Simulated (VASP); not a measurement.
VASP runs on WSe₂ (2H layered) share one base input (PBEsol GGA, plane waves, VASP's PBE PAW potentials (set 64)) and change the settings named in each case.

File KPOINTS:
```
Regular mesh
0
Gamma
 7 7 2
0 0 0
```

INCAR:
```
SYSTEM=WSe2
PREC=Accurate; ENCUT=550; LREAL=.False.
LASPH=.True.
EDIFF=1E-7; NELM=100; ALGO=Normal
LMAXMIX=6
ISMEAR=0; SIGMA=0.05
GGA=PS
ISIF=2
LWAVE=.False.; LCHARG=.False.
```

### POSCAR
```
WSe2
25.920
  0.0632716049  -0.1095896219   0.0000000000
  0.0632716049   0.1095896219   0.0000000000
  0.0000000000   0.0000000000   0.5000000000
W Se
2 4
Cart
  0.0632716049   0.0365299470   0.1250000000
  0.0632716049  -0.0365299470   0.3750000000
  0.0632716049   0.0365299470   0.4395000000
  0.0632716049  -0.0365299470   0.1895000000
  0.0632716049  -0.0365299470   0.0605000000
  0.0632716049   0.0365299470   0.3105000000
```

POTCAR, in this order: W_sv Se (PBE.64 set). Program: vasp_std.

| change | electronic steps |
|---|---|
| base run | 15 |
| LOPTICS = .TRUE., NBANDS = 27, NEDOS = 601 | 17 |
| LOPTICS = .TRUE., NBANDS = 28, NEDOS = 601 | 16 |
| LOPTICS = .TRUE., NBANDS = 30, NEDOS = 601 | 15 |
| LOPTICS = .TRUE., NBANDS = 34, NEDOS = 601 | 15 |
| LOPTICS = .TRUE., NBANDS = 42, NEDOS = 601 | 15 |
| LOPTICS = .TRUE., NBANDS = 58, NEDOS = 601 | 15 |
| LOPTICS = .TRUE., NBANDS = 90, NEDOS = 601 | 15 |
| LOPTICS = .TRUE., NBANDS = 154, NEDOS = 601 | 14 |

The compound is WSe2 in the 2H layered structure. The cell was not relaxed at this level.
